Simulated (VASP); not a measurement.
Given:

```
Ta
1.0
   -1.65257     1.65257     1.65257
    1.65257    -1.65257     1.65257
    1.65257     1.65257    -1.65257
Ta
1
Direct
  0.00000   0.00000   0.00000
```

Calculation: r2SCAN meta-GGA, VASP's PBE PAW potentials (set 64) (plane waves; VASP). Numerical set-up: 480 eV cut-off, 18×18×18 Γ-centred mesh, first-order Methfessel-Paxton smearing of 0.10 eV, potentials Ta_pv.

Each row applies one change to this cell, which was relaxed at other settings and keeps the small stress of the first row; at a fixed cut-off the stress holds a Pulay part, so it need not integrate to ΔE exactly. Stress is in GPa, positive when the cell is compressed.

```csv
change,ΔE (meV/atom),σxx,σyy,σzz,"largest shear component, with its sign (GPa)",largest force (eV/Å)
none,0.0,0.49,0.49,0.49,0.00,0.000
isotropic strain of +0.5 %,1.8,-2.52,-2.52,-2.52,0.00,0.000
isotropic strain of -0.5 %,3.5,3.70,3.70,3.70,0.00,0.000
isotropic strain of +1.0 %,8.6,-5.34,-5.34,-5.34,0.00,0.000
isotropic strain of -1.0 %,___,___,___,___,___,___
isotropic strain of +1.5 %,20.2,-7.97,-7.97,-7.97,0.00,0.000
isotropic strain of -1.5 %,27.4,10.66,10.66,10.66,0.00,0.000
isotropic strain of +2.0 %,___,___,___,___,___,___
isotropic strain of -2.0 %,48.0,14.40,14.40,14.40,0.00,0.000
isotropic strain of +2.5 %,56.8,-12.73,-12.73,-12.73,0.00,0.000
isotropic strain of -2.5 %,74.4,18.30,18.30,18.30,0.00,0.000
isotropic strain of +3.0 %,81.4,-14.89,-14.89,-14.89,0.00,0.000
isotropic strain of -3.0 %,107.0,22.47,22.47,22.47,0.00,0.000
```

Problem. Complete the blanks.

Solution. 
- isotropic strain of +2.0 %, ΔE (meV/atom): 36.3
- isotropic strain of +2.0 %, σxx: -10.43
- isotropic strain of +2.0 %, σyy: -10.43
- isotropic strain of +2.0 %, σzz: -10.43
- isotropic strain of +2.0 %, largest shear component, with its sign (GPa): 0.00
- isotropic strain of +2.0 %, largest force (eV/Å): 0.000
- isotropic strain of -1.0 %, ΔE (meV/atom): 12.6
- isotropic strain of -1.0 %, σxx: 7.14
- isotropic strain of -1.0 %, σyy: 7.14
- isotropic strain of -1.0 %, σzz: 7.14
- isotropic strain of -1.0 %, largest shear component, with its sign (GPa): 0.00
- isotropic strain of -1.0 %, largest force (eV/Å): 0.000

Failed runs are left out, and for metals the shear rows, which the mesh's noise covers.

The compound is Ta in the bcc structure.
